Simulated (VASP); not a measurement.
Computed with MS2 meta-GGA, VASP's PBE PAW potentials (set 64) (plane waves; VASP).

Input for VASP

File KPOINTS:
```
Regular mesh
0
G
 11 11 11
```

**POSCAR**
```
HgS
1
    0.0000000000     2.9041284766     2.9041284766
    2.9041284766     0.0000000000     2.9041284766
    2.9041284766     2.9041284766     0.0000000000
Hg S
1 1
Direct
  0.0000000000   0.0000000000   0.0000000000
  0.2500000000   0.2500000000   0.2500000000
```

**INCAR**
```
SYSTEM = HgS
PREC = Accurate; ENCUT = 520; LREAL = .FALSE.
LASPH = .TRUE.
EDIFF = 1E-7; NELM = 100; ALGO = Normal
LMAXMIX = 6; LMIXTAU = .TRUE.
ISMEAR = 1; SIGMA = 0.1
METAGGA = MS2
ISIF = 2
LWAVE = .FALSE.; LCHARG = .FALSE.
```

POTCAR, in this order: Hg S (PBE.64 set). Program: vasp_std.

Unless said otherwise, spin-orbit coupling is left out, though it shifts the bands of the heavy elements here.

### Question
Predict the energy per atom (σ→0), pressure, band gap (on the k-mesh).

### Answer

- energy per atom (σ→0): 5.088 eV/atom
- band gap (on the k-mesh): none (metal, semimetal or under 0.01 eV)
- pressure: 4.14 GPa

**OSZICAR**
```
...
DAV:  17     0.101762452870E+02   -0.24632E-04   -0.10341E-05  1571   0.381E-02    0.875E-03
DAV:  18     0.101762399116E+02   -0.53754E-05   -0.18489E-06  1486   0.162E-02    0.475E-03
DAV:  19     0.101762384798E+02   -0.14318E-05   -0.49025E-07  1566   0.100E-02    0.241E-03
DAV:  20     0.101762388777E+02    0.39797E-06   -0.16043E-07  1124   0.600E-03    0.122E-03
DAV:  21     0.101762386170E+02   -0.26078E-06   -0.28667E-08   768   0.222E-03    0.425E-04
DAV:  22     0.101762388441E+02    0.22718E-06   -0.56002E-09   738   0.110E-03    0.176E-04
DAV:  23     0.101762388782E+02    0.34007E-07   -0.11069E-09   743   0.435E-04
   1 F= 0.10176239E+02 E0= 0.10176191E+02  d E =0.144669E-03
```

The compound is HgS in the zinc blende structure, metacinnabar; cinnabar is the stable form. This cell is one point of a volume scan, at 0.94 of the reference volume. The positive energy doesn't mean that the crystal is unbound: VASP counts it from the potentials' PBE reference atoms, not from atoms in MS2, so it isn't a cohesive energy.
